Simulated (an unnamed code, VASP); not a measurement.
# TiS2: VASP beside the unnamed code

Aim: how closely do two programs agree when they are given the same cell, functional and k mesh? Of the first pair: The structure shown is the start of the unnamed-code relaxation below; VASP solves that cell, so the two are compared at the walk's first step.

Method: plane waves, with VASP 6.6.1 beside it; LDA, in the unnamed code.

## 1. Set-up

The cell holds 3 atoms: 1 Ti and 2 S. Cell: a = 3.370 Å, b = 3.370 Å, c = 29.504 Å, α = 90.0°, β = 90.0°, γ = 120.0°. Vacuum lies along c. The height across the vacuum is the one that the program set for its solve, not the one typed.

## 2. The unnamed code: relaxation, LDA

The unnamed code runs on its PAW soft_1 files.

The two programs are compared at the cell with which this relaxation starts, whose forces are those of its first step.

The input, input.yaml:

```yaml
crystal:
  lattice:
    - [3.37, 0.0, 0.0]
    - [-1.685, 2.91851, 0.0]
    - [0.0, 0.0, 20.0]
  atoms:
    - { symbol: Ti, position: [0.0, 0.0, 0.5] }
    - { symbol: S, position: [0.333333, 0.666667, 0.5713] }
    - { symbol: S, position: [0.666667, 0.333333, 0.4287] }
  periodic: [true, true, false]
kpoints:
  mp_grid: { grid: [15, 15, 1] }
hamiltonian:
  xc: lda
  pseudopotentials: { kind: paw, paw: { folder: soft_1 }, xc_functional: pbe }
scf:
  occupations: { method: gaussian, width: 0.1 }
output:
  forces: true
  stress: true
  eigenvalues: true
  write_density: true
  write_potential: true
  elf: true
  volumetric_format: npy
relax:
  adjacent_minimum: "off"
  f_tol: 0.005
  max_steps: 80
  cell: { stress_2d_tol: 0.02 }
```

Run with:

```sh
dft run input.yaml --threads 4 --pin off --max-ram 16384MiB --backend cpu --events-out ev --progress --plain --runs-dir out
```

Numbers of over 12 decimals in the logs are rounded to 6 here.

The program printed:

```text
Warning: crystal.periodic: the lattice vector that does not repeat stood 0.000° off the slab's normal, 20.000 Å along it as the deck builds it. The run solves the slab on a vector along the normal, 29.504 Å long, with every atom where it was (on the deck's vector they left 17.15 Å outside them, and the widest stretch free of ions among them is 1.43 Å). A fractional position that the run reports is one of the run's ce [...]
Warning: the atoms were moved onto the symmetric positions of the space group found under crystal.symmetry.tolerance 1.0e-5 (fractional; no operation is sought that the atoms, as they stand in a round, miss by more than twice it, and no atom is moved by as much as it), and the run uses the moved positions. Before a round's move an operation carried an atom to 3.37e-6 Å from where it should land, the largest such dist [...]
[...]
SCF 3 converged in 6 iterations: F = -4193.314221 eV  dr2 = 6.69e-8
relax step   3: F+E_penalty+E_count = -4193.31422064 eV  Δ(F+E_penalty+E_count) = -1.859e-3 eV  max|allowed force component| = 3.577e-3 eV/Å  Δτ_max = 0.0088 Å  P = +0.048 N/m  Ω = 281.466 Å³  energy of the carried Pulay correction = +4.378e-4 eV  fix = [c, alpha, beta]  reactions: c +0.000 N/m  (6 SCF iters, dr2 threshold 3.00e-7 eV, accepted)
[...]
relax step   4: F+E_penalty+E_count = -4193.31422518 eV  Δ(F+E_penalty+E_count) = -4.543e-6 eV  max|allowed force component| = 1.418e-4 eV/Å  Δτ_max = 0.0011 Å  P = +0.001 N/m  Ω = 281.790 Å³  energy of the carried Pulay correction = +4.212e-4 eV  fix = [c, alpha, beta]  reactions: c +0.000 N/m  (5 SCF iters, dr2 threshold 3.55e-9 eV, accepted)
[...]
relax step   5: F+E_penalty+E_count = -4193.31381371 eV  Δ(F+E_penalty+E_count) = +4.115e-4 eV  max|allowed force component| = 8.914e-5 eV/Å  Δτ_max = 0.0000 Å  P = +0.000 N/m  Ω = 281.790 Å³  fix = [c, alpha, beta]  reactions: c +0.000 N/m  stress off target by 3.15e-4 N/m on what of the cell is left free  SCF on the basis re-selected at this cell (its energy is not comparable with the rows above)  (7 SCF iters)
basis re-selected at this cell: Δ(F+E_penalty+E_count) = +4.115e-4 eV, ΔP = -0.000 N/m vs the last step (what re-selecting the basis moved, of the pressure what is left beyond the Pulay correction that the steps carried, after the strain that the cell walked since its last selection, with what the two solves' SCF thresholds leave and, on support functions, any second-order correction that the steps lacked; it is no m [...]
WARN: The output density's exchange-correlation potential varies sharply where the density is thin. Do not read a vacuum level from v_tot or v_xc, or from such a field of the output density. On a cell that repeats whose density bears no net charge and no dipole along the vacuum's axis use v_es (v_loc + v_h of the components); under efield.dipole_correction with no amplitude use v_es + v_field, which holds any externa [...]
SCF converged after 7 iterations
Free energy (F): -4193.313814 eV
Harris-Foulkes:  -4193.313814 eV  (|F-HF|=1.73e-11)
Internal energy: -4193.311259 eV  (E = F + TS)
E sigma→0 (E₀):  -4193.312536 eV
Entropy (-TS):   -0.002555 eV (-0.852 meV/atom)
Fermi energy:    -5.959725 eV
--- Per-component energies (eV) ---
  E_band       = -540.703087
  E_kinetic    = 492.975862
  E_local      = -34457.342499  (includes V_loc(G=0)·N_el)
  E_nonlocal   = 135.014586
  E_hartree    = 16897.044015
  E_xc         = -292.281270
  E_vxc        = -311.875290  (∫ρ·V_xc dr)
  E_paw        = -2146.626746  (= ΣΔE_a)
  E_vpaw       = -193.563732  (= ΣTr[D̂ρ^β])
  E_aug_tail   = -0.000077  (compensation charges beyond the density's cutoff)
  E_ewald      = 15177.272524
  E_core_change = 0.632346  (= ΣΔE_core)
  E_smearing   = -0.002555  (= −TS)
  E_closure    = 0.000000  (closes the sum)
  Σ components = -4193.313814   (vs F -4193.313814, Δ=0.00e0)
--- Forces (eV/Å), atoms counted from 1 ---
  atom   1  Ti     0.00000000     0.00000000     0.00000000
  atom   2  S      0.00000000     0.00000000    -0.00008914
  atom   3  S     -0.00000000    -0.00000000     0.00008914
  max |Σ_I F_I| component: 1.85e-17 eV/Å
--- 2D stress c σ (N/m, compression-positive) ---
        0.000315       0.000000      -0.000000
        0.000000       0.000315       0.000000
       -0.000000       0.000000       0.000000
  P = ½ c Tr σ = 0.0003 N/m
--- Band table (eV; the first three rows and the last of 27) ---
  k-point 0: bands = ["-62.7654", "-39.3458", "-39.2653", "-39.2653", "-19.6694", "-18.3575", "-10.7686", "-8.6705", "-8.6705", "-7.4644", "-5.6743", "-5.6743", "-5.4228", "-5.4228", "-4.8465", "-1.9609"]
  k-point 1: bands = ["-62.7645", "-39.3442", "-39.2733", "-39.2671", "-19.6108", "-18.3376", "-10.7022", "-8.8862", "-8.6489", "-7.2841", "-6.2754", "-6.0594", "-5.2350", "-5.0483", "-4.7006", "-2.1948"]
  k-point 2: bands = ["-62.7622", "-39.3396", "-39.2960", "-39.2721", "-19.4402", "-18.2804", "-10.5091", "-9.3007", "-8.5941", "-7.2129", "-6.9970", "-6.5044", "-5.2687", "-4.6431", "-4.4290", "-2.6179"]
  k-point 26: bands = ["-62.7442", "-39.3916", "-39.3916", "-39.3032", "-17.7311", "-17.7311", "-10.3114", "-10.3114", "-10.1153", "-8.6836", "-8.3777", "-8.3777", "-4.6220", "-4.1498", "-4.1498", "-2.4061"]
--- Relaxed structure (4 steps of the walk, 4 accepted, 1 SCFs on fresh bases) ---
  F+E_penalty+E_count = -4193.31381371 eV   max|allowed force component| = 8.914e-5 eV/Å   (the final SCF, on the basis selected at the relaxed cell)
  cell:  # Å, volume = 281.7904 Å³
    - [3.320911, 0.0, 0]
    - [-1.660456, 2.875994, 0]
    - [0, 0, 29.504]
  atoms:
    - { symbol: Ti, position: [0, 0, 0.338937] }
    - { symbol: S, position: [0.333333, 0.666667, 0.386889] }
    - { symbol: S, position: [0.666667, 0.333333, 0.290985] }
```

Wall time 15 s (4 threads of Arm Neoverse V1, shared host); peak memory 0.57 GiB.

The column dr2 measures how far the density is from self-consistency, as an energy; F and HF (Harris–Foulkes) agree once it is small.

## 3. VASP: single point, LDA, start cell, pair 1

The same cell, functional (in two slightly different forms), mesh and smearing now go to VASP, with its own data sets.

Lines of VASP's logs that name or quote its potential files are left out.

The input, INCAR:

```
SYSTEM = TiS2
PREC = Accurate
ENCUT = 400
EDIFF = 1E-06
NELM = 120
ISMEAR = 0
SIGMA = 0.1
LREAL = .FALSE.
ALGO = Normal
GGA = CA
NBANDS = 18
LASPH = .TRUE.
LORBIT = 11
LWAVE = .FALSE.
LCHARG = .FALSE.
ISIF = 2
LDIPOL = .TRUE.
IDIPOL = 3
DIPOL = 0.5 0.5 0.339
LVHAR = .TRUE.
GGA_COMPAT = .FALSE.
NELMDL = -8
KPAR = 2
```

The input, POSCAR:

```
TiS2
1.0
    3.3700030000      0.0000000000      0.0000000000
   -1.6850010000      2.9185080000      0.0000000000
    0.0000000000      0.0000000000     29.5040000000
Ti S
1 2
Direct
    0.0000000000      0.0000000000      0.3389370933
    0.3333332344      0.6666666667      0.3872695228
    0.6666664688      0.3333333333      0.2906046638
```

The input, KPOINTS:

```
Automatic mesh
0
Gamma
15 15 1
0 0 0
```

Potentials, in the order of the species: Ti_sv and S (LDA family, release 64).

Run with:

```sh
mpirun -np 2 vasp_std
```

The program printed:

```text
[banner, memory and clock lines left out]
running    2 mpi-ranks, on    1 nodes
 distrk:  each k-point on    1 cores,    2 groups
 distr:  one band on    1 cores,    1 groups

 POSCAR found type information on POSCAR TiS
 POSCAR found :  2 types and       3 ions
 LDA part: xc-table for (Slater(with rela. corr.)+CA(PZ))
 , standard interpolation
 POSCAR, INCAR and KPOINTS ok, starting setup
 FFT: planning ... GRIDC
 FFT: planning ... GRID_SOFT
 FFT: planning ... GRID
 WAVECAR not read
 entering main loop
       N       E                     dE             d eps       ncg     rms          rms(c)
DAV:   1     0.159351137614E+03    0.15935E+03   -0.98147E+03  1204   0.831E+02
DAV:   2    -0.120959680410E+01   -0.16056E+03   -0.15674E+03  1306   0.234E+02
DAV:   3    -0.244152577436E+02   -0.23206E+02   -0.23124E+02  1644   0.819E+01
DAV:   4    -0.254340179303E+02   -0.10188E+01   -0.10169E+01  1366   0.162E+01
DAV:   5    -0.255008430031E+02   -0.66825E-01   -0.66814E-01  1518   0.333E+00
DAV:   6    -0.255015023251E+02   -0.65932E-03   -0.65929E-03  1440   0.410E-01
DAV:   7    -0.255015289388E+02   -0.26614E-04   -0.26614E-04  1498   0.643E-02
DAV:   8    -0.255015291513E+02   -0.21247E-06   -0.21268E-06  1408   0.707E-03    0.145E+01
DAV:   9    -0.229057383654E+02    0.25958E+01   -0.29351E+01  1252   0.462E+01    0.108E+01
DAV:  10    -0.222592089211E+02    0.64653E+00   -0.18234E+01  1296   0.329E+01    0.616E+00
DAV:  11    -0.218984777669E+02    0.36073E+00   -0.41355E+00  1070   0.168E+01    0.279E+00
DAV:  12    -0.218218137096E+02    0.76664E-01   -0.35893E-01  1114   0.504E+00    0.979E-01
DAV:  13    -0.218137658059E+02    0.80479E-02   -0.31824E-02  1256   0.133E+00    0.559E-01
DAV:  14    -0.218160573499E+02   -0.22915E-02   -0.10592E-02  1184   0.672E-01    0.498E-01
[...]
DAV:  21    -0.218127476389E+02   -0.46358E-04   -0.19027E-06  1036   0.492E-03    0.686E-03
DAV:  22    -0.218127957022E+02   -0.48063E-04   -0.34658E-06  1042   0.760E-03    0.318E-03
DAV:  23    -0.218128080437E+02   -0.12342E-04   -0.71441E-07   894   0.605E-03    0.224E-03
DAV:  24    -0.218128168086E+02   -0.87649E-05   -0.41913E-07   824   0.389E-03    0.103E-03
DAV:  25    -0.218128260208E+02   -0.92123E-05   -0.68272E-07   878   0.486E-03    0.127E-03
DAV:  26    -0.218128295766E+02   -0.35557E-05   -0.22139E-07   854   0.350E-03    0.562E-04
DAV:  27    -0.218128307512E+02   -0.11746E-05   -0.57783E-08   672   0.124E-03    0.777E-04
DAV:  28    -0.218128316356E+02   -0.88443E-06   -0.44757E-08   720   0.173E-03
   1 F= -.21812832E+02 E0= -.21811831E+02  d E =-.200200E-02
```

Hardware: 2 MPI ranks of Intel Xeon Platinum 8375C at 2.90GHz (Ice Lake), shared host.

OUTCAR, selected parts (step 3):

```text
ion  position               nearest neighbor table
   1  0.000  0.000  0.339-   2 2.41   3 2.41   2 2.41   3 2.41   3 2.41   2 2.41
   2  0.333  0.667  0.387-   1 2.41   1 2.41   1 2.41
   3  0.667  0.333  0.291-   1 2.41   1 2.41   1 2.41

  LATTYP: Found a hexagonal cell.
 ALAT       =     3.3700030000
 C/A-ratio  =     8.7548883488

 Subroutine GETGRP returns: Found 12 space group operations
 (whereof  6 operations were pure point group operations)

The static configuration has the point symmetry C_3v.
 The point group associated with its full space group is D_3d.

 Found     27 irreducible k-points:

   k-points           NKPTS =     27   k-points in BZ     NKDIM =     27   number of bands    NBANDS=     18

   dimension x,y,z NGX =    24 NGY =   24 NGZ =  192
   dimension x,y,z NGXF=    48 NGYF=   48 NGZF=  384

   ENCUT  =  400.0 eV  29.40 Ry    5.42 a.u.   5.50  5.50 48.11*2*pi/ulx,y,z

   NELECT =      24.0000    total number of electrons

 k-points in reciprocal lattice and weights: Automatic mesh
   0.00000000  0.00000000  0.00000000       0.004
   0.06666667  0.00000000  0.00000000       0.027
   0.13333333  0.00000000  0.00000000       0.027
   0.20000000  0.00000000  0.00000000       0.027
   0.26666667  0.00000000  0.00000000       0.027
   0.33333333  0.00000000  0.00000000       0.027
   0.40000000  0.00000000  0.00000000       0.027
   0.46666667  0.00000000  0.00000000       0.027
   0.06666667  0.06666667  0.00000000       0.027
[...]
0.33333333  0.26666667  0.00000000       0.053
   0.33333333  0.33333333  0.00000000       0.009

 dipolmoment           0.000000      0.000000      0.000000 electrons x Angstroem

 average (electrostatic) potential at core
       1 -85.3196       2 -95.2871       3 -95.2871

 E-fermi :  -3.7913

 k-point     1 :       0.0000    0.0000    0.0000
  band No.  band energies     occupation
    ...
      6     -16.0525      2.00000
      7      -8.4346      2.00000
      8      -6.4471      2.00000
      9      -6.4471      2.00000
     10      -5.2235      2.00000
     11      -3.5936      0.00517
     12      -3.5936      0.00517
     13      -3.2985      0.00000
     14      -3.2985      0.00000
     15      -2.7202      0.00000
    ...

 k-point     2 :       0.0667    0.0000    0.0000
  band No.  band energies     occupation
    ...
      8      -6.6443      2.00000
      9      -6.4271      2.00000
     10      -5.0596      2.00000
     11      -4.1513      2.00000
     12      -3.9401      1.96462
     13      -3.1278      0.00000
     14      -2.9634      0.00000
     15      -2.5889      0.00000
     16      -0.2116      0.00000
     17      -0.0394      0.00000
    ...

 k-point     3 :       0.1333    0.0000    0.0000
  band No.  band energies     occupation
    ...
      8      -7.0314      2.00000
      9      -6.3760      2.00000
     10      -5.0441      2.00000
     11      -4.7974      2.00000
     12      -4.3622      2.00000
     13      -3.1506      0.00000
     14      -2.5826      0.00000
     15      -2.3390      0.00000
     16      -0.6103      0.00000
     17      -0.1386      0.00000
    ...

  Total       -1.4790920     -1.4790918     -1.1790833     -0.0000003      0.0000000      0.0000000
  in kB       -8.1664573     -8.1664561     -6.5100302     -0.0000014      0.0000000      0.0000000
  external PRESSURE =      -7.6143146 kB  Pullay stress =       0.0000000 kB

  energy-cutoff  :      400.00
  volume of cell :      290.18
      direct lattice vectors                 reciprocal lattice vectors
     3.370003000  0.000000000  0.000000000     0.296735641  0.171320364  0.000000000
    -1.685001000  2.918508000  0.000000000     0.000000000  0.342640829  0.000000000
     0.000000000  0.000000000 29.504000000     0.000000000  0.000000000  0.033893709

 POSITION                                       TOTAL-FORCE (eV/Angst)
 -----------------------------------------------------------------------------------
      0.00000      0.00000     10.00000         0.000000      0.000000      0.000000
     -0.00000      1.94567     11.42600         0.000000     -0.000000     -0.381185
      1.68500      0.97284      8.57400         0.000000      0.000000      0.381185
 -----------------------------------------------------------------------------------
    total drift:                                0.000494     -0.000000     -0.000113

  FREE ENERGIE OF THE ION-ELECTRON SYSTEM (eV)
  ---------------------------------------------------
  free  energy   TOTEN  =       -21.8128316356 eV

  energy  without entropy=      -21.8108296355  energy(sigma->0) =      -21.81183064

 vacuum level on the upper side and lower side of the slab         2.217         2.217

 total charge
# of ion       s       p       d       tot
------------------------------------------
    1        2.193   6.203   1.848  10.243
    2        1.355   2.362   0.000   3.717
    3        1.355   2.362   0.000   3.717
--------------------------------------------------
tot          4.902  10.927   1.848  17.677

[... 3 further parts left out ...]
```

The run ends at a pressure of -0.76 GPa, with forces up to 0.38 eV/Å.

## 4. Comparison

Known differences besides the potentials themselves: the two LDA forms differ slightly; the unnamed code cuts the interaction across the vacuum, VASP repeats the sheet with a dipole correction (LDIPOL); VASP's log shows a relativistic correction to its local exchange, the unnamed code's none; the unnamed code takes its cutoff from its data sets, VASP runs at 400 eV. Total energies have different zeros and are not compared.

Forces (eV/Å; atoms numbered as in POSCAR):

```csv
atom,"unnamed code x, y, z","VASP x, y, z"
Ti1,"0.000, 0.000, 0.000","0.000, 0.000, 0.000"
S2,"0.000, 0.000, -0.406","0.000, 0.000, -0.381"
S3,"0.000, 0.000, 0.406","0.000, 0.000, 0.381"
```

The forces differ by 12 meV/Å r.m.s., which is 6.5 % of the r.m.s. force of 0.180 eV/Å (both taken over all components). Where the cell holds vacuum, a pressure given here is an average over it and none of the material.

## 5. The unnamed code: relaxation, LDA

This run makes the geometry at which the two programs are then compared.

The structure compared here is the end of the unnamed-code relaxation.

This is the run of step 2 again, met here at its other cell.

## 6. VASP: single point, LDA, relaxed cell, pair 2

The same cell, functional (in two slightly different forms), mesh and smearing now go to VASP, with its own data sets.

INCAR is that of step 3.

The input, POSCAR:

```
TiS2
1.0
    3.3209114587      0.0000000000      0.0000000000
   -1.6604557294      2.8759936870      0.0000000000
    0.0000000000      0.0000000000     29.5040000000
Ti S
1 2
Direct
    0.0000000000      0.0000000000      0.3389370933
    0.3333333333      0.6666666667      0.3868888153
    0.6666666667      0.3333333333      0.2909853713
```

KPOINTS is that of step 3.

Run with:

```sh
mpirun -np 2 vasp_std
```

The program printed:

```text
[... set-up lines as in an earlier step ...]
 entering main loop
       N       E                     dE             d eps       ncg     rms          rms(c)
DAV:   1     0.159029288997E+03    0.15903E+03   -0.99833E+03  1188   0.844E+02
DAV:   2    -0.117319898455E+01   -0.16020E+03   -0.15622E+03  1304   0.235E+02
DAV:   3    -0.242722299459E+02   -0.23099E+02   -0.23026E+02  1644   0.821E+01
DAV:   4    -0.252548548460E+02   -0.98262E+00   -0.98093E+00  1332   0.161E+01
[...]
DAV:  26    -0.218366991215E+02   -0.18012E-05   -0.55848E-08   770   0.144E-03    0.103E-03
DAV:  27    -0.218367010718E+02   -0.19504E-05   -0.76260E-08   780   0.134E-03    0.761E-04
DAV:  28    -0.218367016030E+02   -0.53122E-06   -0.91910E-09   632   0.596E-04
   1 F= -.21836702E+02 E0= -.21835397E+02  d E =-.260915E-02
```

(Part 1 of 2 ends here.)

[Lines on the potential files, build, host, timing and source positions are cut from VASP's logs without a mark.]

[Logs are printed without paths, hosts, clocks, repeated set-up lines and the standing remarks that a program may print on its own settings, such as how far it seeks lower states.]

[Hosts, paths, dates, database ids (printed as entryN), source tags and the programs' standing remarks are cut or masked in the printed files.]

[VASP runs that did not converge can be left out without a line of their own.]
